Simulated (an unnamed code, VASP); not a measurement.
# Cross-check of NiSe (NiAs prototype) between VASP and the unnamed code, part 2 of 2

One calculation is typed for both programs; each brings its own data sets. How far apart do they land? The start cell is built, not measured: As first built, before any earlier steps moved the atoms or strained the cell (in the runner's words): NiAs prototype, lattice guessed from radii. The cell is taken from a series of runs on this material, whose earlier steps may have relaxed, scaled, displaced or heated it; both programs get it as it stands.

VASP 6.6.1 and the unnamed code.

So far: Starting point; the unnamed code: relaxation of cell and atoms, PBEsol, DFT+U.

In doubt: warnings of the run leave room for a lower electronic state (step 2), so energies may not be the lowest and differences between runs may mislead.

## Step 3: VASP: relaxation of cell and atoms, PBEsol, DFT+U

Level of this step: PBEsol, DFT+U (Ni d 6 eV), spin-polarised from an antiferromagnetic start; plane waves and PAW (Ni, Se) (VASP).

The same cell, functional, mesh and smearing now go to VASP, with its own data sets.

Lines of VASP's logs that name or quote its potential files are left out.

INCAR

```
SYSTEM = NiSe
PREC = Accurate
ENCUT = 600
EDIFF = 1E-07
NELM = 200
ISMEAR = -1
SIGMA = 0.05
LREAL = .FALSE.
ALGO = Normal
GGA = PS
NBANDS = 25
ISPIN = 2
MAGMOM = 1.21 -1.16 0.01 0.01
LDAU = .TRUE.
LDAUTYPE = 2
LDAUL = 2 -1
LDAUU = 6 0
LDAUJ = 0 0
LDAUPRINT = 1
LASPH = .TRUE.
LMAXMIX = 4
LORBIT = 11
LWAVE = .FALSE.
LCHARG = .FALSE.
ISIF = 3
IBRION = 2
NSW = 80
EDIFFG = -0.005
GGA_COMPAT = .FALSE.
NELMIN = 4
KPAR = 2
```

POSCAR

```
NiSe
1.0
    3.6241720000      0.0000000000      0.0000000000
   -1.8120860000      3.1386250000      0.0000000000
    0.0000000000      0.0000000000      5.6174000000
Ni Se
2 2
Direct
    0.0000000000      0.0000000000      0.0000000000
    0.0000000000      0.0000000000      0.5000000000
    0.3333332271      0.6666664543      0.2500000000
    0.6666666136      0.3333332271      0.7500000000
```

KPOINTS

```
Automatic mesh
0
Gamma
7 7 4
0 0 0
```

PAW data sets: Ni and Se (PBE family, release 64).

On the command line:

```console
> mpirun -np 2 vasp_std
```

Numbers of over 12 decimals in the logs are rounded to 6 here.

Output:

```text
[banner, memory and clock lines left out]
running    2 mpi-ranks, on    1 nodes
 distrk:  each k-point on    1 cores,    2 groups
 distr:  one band on    1 cores,    1 groups

 POSCAR found type information on POSCAR NiSe
 POSCAR found :  2 types and       4 ions
|                                                                             |
|               ----> ADVICE to this user running VASP <----                  |
|                                                                             |
|     You enforced a specific xc type in the INCAR file but a different       |
|     [... a line on the potential file left out ...]
|     I HOPE YOU KNOW WHAT YOU ARE DOING!                                     |
|                                                                             |

 LDA part: xc-table for (Slater+PW92), standard interpolation
 POSCAR, INCAR and KPOINTS ok, starting setup
 FFT: planning ... GRIDC
 FFT: planning ... GRID_SOFT
 FFT: planning ... GRID
 WAVECAR not read
 entering main loop
       N       E                     dE             d eps       ncg     rms          rms(c)
DAV:   1     0.227777652755E+03    0.22778E+03   -0.15126E+04  2800   0.156E+03
DAV:   2     0.627815139125E+01   -0.22150E+03   -0.20756E+03  2873   0.318E+02
DAV:   3    -0.135486022686E+02   -0.19827E+02   -0.19039E+02  3473   0.110E+02
DAV:   4    -0.139904736643E+02   -0.44187E+00   -0.44051E+00  3159   0.156E+01
DAV:   5    -0.139982187743E+02   -0.77451E-02   -0.77441E-02  3986   0.205E+00    0.121E+01
DAV:   6    -0.148439673769E+02   -0.84575E+00   -0.66101E+00  3124   0.619E+01    0.913E+00
DAV:   7    -0.147271505444E+02    0.11682E+00   -0.20519E+00  3203   0.342E+01    0.606E+00
DAV:   8    -0.151951625892E+02   -0.46801E+00   -0.46624E-01  4333   0.196E+01    0.498E+00
DAV:   9    -0.152234246709E+02   -0.28262E-01   -0.37355E-01  3680   0.144E+01    0.289E+00
DAV:  10    -0.152510355265E+02   -0.27611E-01   -0.32010E-01  4149   0.981E+00    0.135E+00
DAV:  11    -0.152650071027E+02   -0.13972E-01   -0.96679E-02  3177   0.398E+00    0.665E-01
DAV:  12    -0.152657810213E+02   -0.77392E-03   -0.52762E-03  3721   0.149E+00    0.346E-01
DAV:  13    -0.152667191071E+02   -0.93809E-03   -0.23444E-03  3342   0.130E+00    0.206E-01
DAV:  14    -0.152672193236E+02   -0.50022E-03   -0.12963E-03  3539   0.935E-01    0.526E-02
DAV:  15    -0.152672868553E+02   -0.67532E-04   -0.50887E-04  3260   0.209E-01    0.312E-02
DAV:  16    -0.152672983348E+02   -0.11479E-04   -0.36432E-05  4384   0.982E-02    0.156E-02
DAV:  17    -0.152673013654E+02   -0.30306E-05   -0.21138E-05  4282   0.992E-02    0.689E-03
DAV:  18    -0.152673027202E+02   -0.13548E-05   -0.10476E-05  3347   0.260E-02    0.438E-03
DAV:  19    -0.152673028621E+02   -0.14195E-06   -0.45488E-07  2986   0.142E-02    0.268E-03
DAV:  20    -0.152673029393E+02   -0.77141E-07   -0.52195E-07  3935   0.154E-02
   1 F= -.15267303E+02 E0= -.15267252E+02  d E =-.152673E+02  mag=     0.0000
[... from here on, the cycles between the ionic steps are left out ...]
   2 F= -.15269533E+02 E0= -.15269457E+02  d E =-.222961E-02  mag=    -0.0000
   3 F= -.15270381E+02 E0= -.15270260E+02  d E =-.307779E-02  mag=     0.0000
   4 F= -.15271085E+02 E0= -.15270928E+02  d E =-.704397E-03  mag=    -0.0000
   5 F= -.15271105E+02 E0= -.15270953E+02  d E =-.724663E-03  mag=     0.0000
   6 F= -.15271105E+02 E0= -.15270952E+02  d E =-.724276E-03  mag=     0.0000
   7 F= -.15271099E+02 E0= -.15270944E+02  d E =-.717965E-03  mag=    -0.0000
   8 F= -.15271104E+02 E0= -.15270951E+02  d E =-.723245E-03  mag=     0.0000
 curvature:  -0.02 expect dE=-0.167E-06 dE for cont linesearch -0.125E-07
 ZBRENT: accuracy reached
 trial: gam=-0.02161 g(F)=  0.181E-11 g(S)=  0.787E-05 ort =-0.352E-04 (trialstep = 0.121E+01)
 search vector abs. value=  0.104E-04
 bond charge predicted
       N       E                     dE             d eps       ncg     rms          rms(c)
DAV:   1    -0.152711635044E+02   -0.59547E-04   -0.12653E-03  3298   0.418E-01    0.636E-02
DAV:   2    -0.152711273025E+02    0.36202E-04   -0.35331E-04  3004   0.446E-01    0.604E-02
DAV:   3    -0.152711135946E+02    0.13708E-04   -0.57313E-05  3159   0.218E-01    0.211E-02
DAV:   4    -0.152711098171E+02    0.37775E-05   -0.14663E-05  3888   0.693E-02    0.135E-02
DAV:   5    -0.152711088112E+02    0.10059E-05   -0.63713E-06  3290   0.276E-02    0.702E-03
DAV:   6    -0.152711083088E+02    0.50243E-06   -0.98552E-07  3107   0.238E-02    0.259E-03
DAV:   7    -0.152711083682E+02   -0.59451E-07   -0.53109E-07  3192   0.687E-03
   9 F= -.15271108E+02 E0= -.15270959E+02  d E =-.438930E-05  mag=    -0.0000
 trial-energy change:   -0.000004  1 .order   -0.000005   -0.000010    0.000000
 step:   1.1876(harm=  1.1967)  dis= 0.00000  next Energy=   -15.271108 (dE=-0.439E-05)
 reached required accuracy - stopping structural energy minimisation
```

Hardware: 2 MPI ranks of AMD EPYC 7R43 (Zen 3), shared host.

From OUTCAR (step 3):

```text
ion  position               nearest neighbor table
   1  0.000  0.000  0.000-   3 2.52   4 2.52   4 2.52   4 2.52   3 2.52   3 2.52   2 2.81   2 2.81

  LATTYP: Found a hexagonal cell.
 ALAT       =     3.6241720000
 C/A-ratio  =     1.5499816234

 Subroutine GETGRP returns: Found 24 space group operations
 (whereof 12 operations were pure point group operations)

The static configuration has the point symmetry D_3d.
 The point group associated with its full space group is D_6h.

 Found     28 irreducible k-points:

   k-points           NKPTS =     28   k-points in BZ     NKDIM =     28   number of bands    NBANDS=     25

   dimension x,y,z NGX =    30 NGY =   30 NGZ =   48
   dimension x,y,z NGXF=    60 NGYF=   60 NGZF=   96

   ENCUT  =  600.0 eV  44.10 Ry    6.64 a.u.   7.24  7.24 11.22*2*pi/ulx,y,z

   NELECT =      32.0000    total number of electrons

 k-points in reciprocal lattice and weights: Automatic mesh
   0.00000000  0.00000000  0.00000000       0.005
   0.14285714  0.00000000  0.00000000       0.031
   0.28571429  0.00000000  0.00000000       0.031
   0.42857143  0.00000000  0.00000000       0.031
   0.14285714  0.14285714  0.00000000       0.031
   0.28571429  0.14285714  0.00000000       0.061
   0.42857143  0.14285714  0.00000000       0.031
   0.28571429  0.28571429  0.00000000       0.031
   0.00000000  0.00000000  0.25000000       0.010
[...]
0.42857143  0.14285714  0.50000000       0.031
   0.28571429  0.28571429  0.50000000       0.031

atom =   1  type =  1  l = 2

 onsite density matrix

spin component  1

  0.9742 -0.0000  0.0000 -0.0147  0.0000
 -0.0000  0.9824  0.0000  0.0000 -0.0147
  0.0000  0.0000  0.9669  0.0000 -0.0000
 -0.0147  0.0000  0.0000  0.9824 -0.0000
  0.0000 -0.0147 -0.0000 -0.0000  0.9742

spin component  2

  0.7481  0.0000 -0.0000  0.2987  0.0000
  0.0000  0.5388 -0.0000 -0.0000  0.2987
 -0.0000 -0.0000  0.9591 -0.0000 -0.0000
  0.2987 -0.0000 -0.0000  0.5388  0.0000
  0.0000  0.2987 -0.0000  0.0000  0.7481

 occupancies and eigenvectors

  o =  0.3269  v =  0.0000  0.0000  0.0000  0.0000  0.0000  0.0000 -0.8157  0.0000 -0.0000  0.5785      0.0000  0.0000  0.0000  0.0000  0.0000  0.0000  0.0000  0.0000  0.0000  0.0000
  o =  0.3269  v =  0.0000  0.0000  0.0000  0.0000  0.0000  0.5785  0.0000 -0.0000 -0.8157 -0.0000      0.0000  0.0000  0.0000  0.0000  0.0000  0.0000  0.0000  0.0000  0.0000  0.0000
  o =  0.9591  v =  0.0000  0.0000  0.0000  0.0000  0.0000 -0.0000 -0.0000 -1.0000 -0.0000 -0.0000      0.0000  0.0000  0.0000  0.0000  0.0000  0.0000  0.0000  0.0000  0.0000  0.0000
  o =  0.9600  v =  0.0000  0.0000  0.0000  0.0000  0.0000  0.0000 -0.5785  0.0000  0.0000 -0.8157      0.0000  0.0000  0.0000  0.0000  0.0000  0.0000  0.0000  0.0000  0.0000  0.0000
  o =  0.9600  v =  0.0000  0.0000  0.0000  0.0000  0.0000  0.8157  0.0000 -0.0000  0.5785  0.0000      0.0000  0.0000  0.0000  0.0000  0.0000  0.0000  0.0000  0.0000  0.0000  0.0000
  o =  0.9630  v =  0.0000  0.6045  0.0000  0.0000  0.7966  0.0000  0.0000  0.0000  0.0000  0.0000      0.0000  0.0000  0.0000  0.0000  0.0000  0.0000  0.0000  0.0000  0.0000  0.0000
  o =  0.9630  v = -0.7966 -0.0000  0.0000 -0.6045  0.0000  0.0000  0.0000  0.0000  0.0000  0.0000      0.0000  0.0000  0.0000  0.0000  0.0000  0.0000  0.0000  0.0000  0.0000  0.0000
  o =  0.9669  v =  0.0000 -0.0000  1.0000  0.0000 -0.0000  0.0000  0.0000  0.0000  0.0000  0.0000      0.0000  0.0000  0.0000  0.0000  0.0000  0.0000  0.0000  0.0000  0.0000  0.0000
  o =  0.9936  v =  0.0000  0.7966  0.0000 -0.0000 -0.6045  0.0000  0.0000  0.0000  0.0000  0.0000      0.0000  0.0000  0.0000  0.0000  0.0000  0.0000  0.0000  0.0000  0.0000  0.0000
  o =  0.9936  v =  0.6045 -0.0000  0.0000 -0.7966  0.0000  0.0000  0.0000  0.0000  0.0000  0.0000      0.0000  0.0000  0.0000  0.0000  0.0000  0.0000  0.0000  0.0000  0.0000  0.0000

atom =   2  type =  1  l = 2

 onsite density matrix

spin component  1

  0.7481  0.0000  0.0000 -0.2987 -0.0000
  0.0000  0.5388  0.0000 -0.0000 -0.2987
  0.0000  0.0000  0.9591  0.0000 -0.0000
 -0.2987 -0.0000  0.0000  0.5388 -0.0000
 -0.0000 -0.2987 -0.0000 -0.0000  0.7481

spin component  2

  0.9742 -0.0000 -0.0000  0.0147  0.0000
 -0.0000  0.9824 -0.0000  0.0000  0.0147
 -0.0000 -0.0000  0.9669 -0.0000 -0.0000
  0.0147  0.0000 -0.0000  0.9824  0.0000
  0.0000  0.0147 -0.0000  0.0000  0.9742

 occupancies and eigenvectors

  o =  0.3269  v =  0.0000  0.8157  0.0000  0.0000  0.5785  0.0000  0.0000  0.0000  0.0000  0.0000      0.0000  0.0000  0.0000  0.0000  0.0000  0.0000  0.0000  0.0000  0.0000  0.0000
  o =  0.3269  v =  0.5785 -0.0000 -0.0000  0.8157 -0.0000  0.0000  0.0000  0.0000  0.0000  0.0000      0.0000  0.0000  0.0000  0.0000  0.0000  0.0000  0.0000  0.0000  0.0000  0.0000
  o =  0.9591  v = -0.0000  0.0000 -1.0000  0.0000 -0.0000  0.0000  0.0000  0.0000  0.0000  0.0000      0.0000  0.0000  0.0000  0.0000  0.0000  0.0000  0.0000  0.0000  0.0000  0.0000
  o =  0.9600  v =  0.0000  0.5785  0.0000 -0.0000 -0.8157  0.0000  0.0000  0.0000  0.0000  0.0000      0.0000  0.0000  0.0000  0.0000  0.0000  0.0000  0.0000  0.0000  0.0000  0.0000
  o =  0.9600  v =  0.8157 -0.0000 -0.0000 -0.5785  0.0000  0.0000  0.0000  0.0000  0.0000  0.0000      0.0000  0.0000  0.0000  0.0000  0.0000  0.0000  0.0000  0.0000  0.0000  0.0000
  o =  0.9630  v =  0.0000  0.0000  0.0000  0.0000  0.0000  0.0000 -0.6045  0.0000 -0.0000  0.7966      0.0000  0.0000  0.0000  0.0000  0.0000  0.0000  0.0000  0.0000  0.0000  0.0000
  o =  0.9630  v =  0.0000  0.0000  0.0000  0.0000  0.0000 -0.7966 -0.0000 -0.0000  0.6045  0.0000      0.0000  0.0000  0.0000  0.0000  0.0000  0.0000  0.0000  0.0000  0.0000  0.0000
  o =  0.9669  v =  0.0000  0.0000  0.0000  0.0000  0.0000  0.0000 -0.0000 -1.0000 -0.0000  0.0000      0.0000  0.0000  0.0000  0.0000  0.0000  0.0000  0.0000  0.0000  0.0000  0.0000
  o =  0.9936  v =  0.0000  0.0000  0.0000  0.0000  0.0000  0.0000 -0.7966  0.0000  0.0000 -0.6045      0.0000  0.0000  0.0000  0.0000  0.0000  0.0000  0.0000  0.0000  0.0000  0.0000
  o =  0.9936  v =  0.0000  0.0000  0.0000  0.0000  0.0000  0.6045 -0.0000 -0.0000  0.7966  0.0000      0.0000  0.0000  0.0000  0.0000  0.0000  0.0000  0.0000  0.0000  0.0000  0.0000

 average (electrostatic) potential at core
       1 -84.8045       2 -84.8045       3 -51.4839       4 -51.4839

 E-fermi :   7.1165

 spin component 1
 k-point     1 :       0.0000    0.0000    0.0000
  band No.  band energies     occupation
    ...
     12       4.8251      1.00000
     13       4.8251      1.00000
     14       6.0006      1.00000
     15       6.0006      1.00000
     16       6.9634      0.95526
     17       8.4450      0.00000
     18       8.4450      0.00000
     19      10.0197      0.00000
     20      10.1277      0.00000
     21      13.4501      0.00000
    ...

 k-point     2 :       0.1429    0.0000    0.0000
  band No.  band energies     occupation
    ...
     12       4.2435      1.00000
     13       4.6782      1.00000
     14       4.6865      1.00000
     15       5.6744      1.00000
     16       6.7490      0.99936
     17       8.0595      0.00000
     18       8.5221      0.00000
     19      11.2440      0.00000
     20      11.4538      0.00000
     21      13.1034      0.00000
    ...

 k-point     3 :       0.2857    0.0000    0.0000
  band No.  band energies     occupation
    ...
     12       3.3087      1.00000
     13       3.4777      1.00000
     14       4.2377      1.00000
     15       5.2119      1.00000
     16       5.8742      1.00000
     17       8.0834      0.00000
     18       8.6549      0.00000
     19      10.9737      0.00000
     20      11.9225      0.00000
     21      11.9365      0.00000
    ...

 k-point     4 :       0.4286    0.0000    0.0000
  band No.  band energies     occupation
    ...
     12       2.6793      1.00000
     13       3.1339      1.00000
     14       3.7174      1.00000
     15       5.0320      1.00000
     16       5.0899      1.00000
     17       7.6979      0.00001
     18       8.7410      0.00000
     19      10.5445      0.00000
     20      11.2378      0.00000
     21      11.4585      0.00000
    ...

 k-point     5 :       0.1429    0.1429    0.0000
  band No.  band energies     occupation
    ...
     12       3.5548      1.00000
     13       3.6099      1.00000
     14       4.4830      1.00000
     15       4.9816      1.00000
     16       6.5204      0.99999
     17       7.9161      0.00000
     18       8.3332      0.00000
     19      12.0225      0.00000
     20      12.2646      0.00000
     21      12.6690      0.00000
    ...

 k-point     6 :       0.2857    0.1429    0.0000
  band No.  band energies     occupation
    ...
     12       2.9302      1.00000
     13       3.3413      1.00000
     14       3.9039      1.00000
     15       4.5845      1.00000
     16       5.6740      1.00000
     17       7.7094      0.00001
     18       8.1420      0.00000
     19      10.4451      0.00000
     20      11.8063      0.00000
     21      12.9922      0.00000
    ...

  Total       -0.0126467     -0.0126467     -0.0021414      0.0000000     -0.0000000      0.0000000
  in kB       -0.3188926     -0.3188926     -0.0539965      0.0000000     -0.0000000      0.0000000
  external PRESSURE =      -0.2305939 kB  Pullay stress =       0.0000000 kB

  energy-cutoff  :      600.00
  volume of cell :       63.54
      direct lattice vectors                 reciprocal lattice vectors
     3.641207911 -0.000000000  0.000000000     0.274634139  0.158560095  0.000000000
    -1.820603955  3.153378531 -0.000000000     0.000000000  0.317120190  0.000000000
    -0.000000000 -0.000000000  5.533782254    -0.000000000  0.000000000  0.180708231

 POSITION                                       TOTAL-FORCE (eV/Angst)
 -----------------------------------------------------------------------------------
      3.64121     -0.00000      0.00000        -0.000000      0.000000      0.000000
      3.64121     -0.00000      2.76689        -0.000000     -0.000000      0.000000
     -0.00000      2.10225      1.38345        -0.000000     -0.000000      0.000002
      1.82060      1.05113      4.15034         0.000000      0.000000     -0.000002
 -----------------------------------------------------------------------------------
    total drift:                               -0.000000      0.000258      0.000000

  FREE ENERGIE OF THE ION-ELECTRON SYSTEM (eV)
  ---------------------------------------------------
  free  energy   TOTEN  =       -15.2711083682 eV

  energy  without entropy=      -15.2708104494  energy(sigma->0) =      -15.27095941

 reached required accuracy - stopping structural energy minimisation

 total charge
# of ion       s       p       d       tot
------------------------------------------
    1        0.372   0.412   8.385   9.169
    2        0.372   0.412   8.385   9.169
    3        1.452   2.385   0.047   3.883
    4        1.452   2.385   0.047   3.883
--------------------------------------------------
tot          3.647   5.593  16.864  26.104

 magnetization (x)
# of ion       s       p       d       tot
------------------------------------------
    1       -0.005  -0.016   1.347   1.326
    2        0.005   0.016  -1.347  -1.326
    3        0.000   0.000   0.000   0.000
    4        0.000   0.000   0.000   0.000
--------------------------------------------------
tot          0.000   0.000  -0.000  -0.000

[... 3 further parts left out ...]
```

CONTCAR:

```
NiSe
   1.00000000000000
     3.6412079108603379   -0.0000000000000000    0.0000000000000000
    -1.8206039554301690    3.1533785313035905   -0.0000000000000000
    -0.0000000000000000   -0.0000000000000000    5.5337822535672707
  Ni              Se
     2     2
Direct
     1.0000000000000000    0.0000000000000000    0.0000000000000000
     1.0000000000000000    0.0000000000000000    0.5000000000000000
     0.3333332270999989    0.6666664542999996    0.2499999672498748
     0.6666666136000003    0.3333332270999989    0.7500000327501253
```

The magnetic state follows from one typed start and may not be the lowest.

## Step 4: Differences

Known differences besides the potentials themselves: VASP starts from the moments at which the unnamed code ended; U acts on the PAW sphere in VASP and on atomic orbitals in the unnamed code, so only states and trends compare; the data sets hold 68 valence electrons in the unnamed code (on its default PAW (the set named soft_2) files) and 32 in VASP; the cutoff is 420 eV in the unnamed code and 600 eV in VASP; the unnamed code makes its cores anew for this functional, VASP keeps those of its PBE data sets; site moments are counted in spheres of each program's own size. Total energies have different zeros and are not compared.

Compared:

```
                                         quantity  unnamed  VASP  difference
                                      volume (Å³)   64.27  63.54     +1.15 %
edge a after relaxation, in the typed setting (Å)   3.695  3.641     +1.47 %
edge c after relaxation, in the typed setting (Å)   5.454  5.534     -1.44 %
                                total moment (μB)    0.06   0.00       +0.06
                               moment on Ni1 (μB)    1.21   1.33       -0.12
                               moment on Ni2 (μB)   -1.17  -1.33       +0.16
```

Found at a tolerance of 0.01 Å, the end structures differ in symmetry: C2/m in the unnamed code, P6_3/mmc in VASP; the atoms lie within 0.05 Å of each other, which can come from where the walks stopped or from unlike electronic states.

## Step 5: Outcome

```
difference in total moment (relaxation of cell and atoms, PBEsol, DFT+U)                                  : 0.061 μB
difference in edge a after relaxation, in the typed setting (relaxation of cell and atoms, PBEsol, DFT+U) : +1.5 %
```

In words: The difference in total moment is 0.061 μB (relaxation of cell and atoms, PBEsol, DFT+U). The data sets hold unlike numbers of valence electrons (68 in the unnamed code and 32 in VASP), so part of the differences may come from the potentials. Among the rows given in per cent, the largest difference of the relaxation of cell and atoms, PBEsol, DFT+U pair is in edge a after relaxation, in the typed setting, +1.5 %. How closely two codes agree says nothing of how well the functional describes the real material.

[Lines on the potential files, build, host, timing and source positions are cut from VASP's logs without a mark.]

[Logs are printed without paths, hosts, clocks, repeated set-up lines and the standing remarks that a program may print on its own settings, such as how far it seeks lower states.]

[Hosts, paths, dates, database ids (printed as entryN), source tags and the programs' standing remarks are cut or masked in the printed files.]

[VASP runs that did not converge can be left out without a line of their own.]
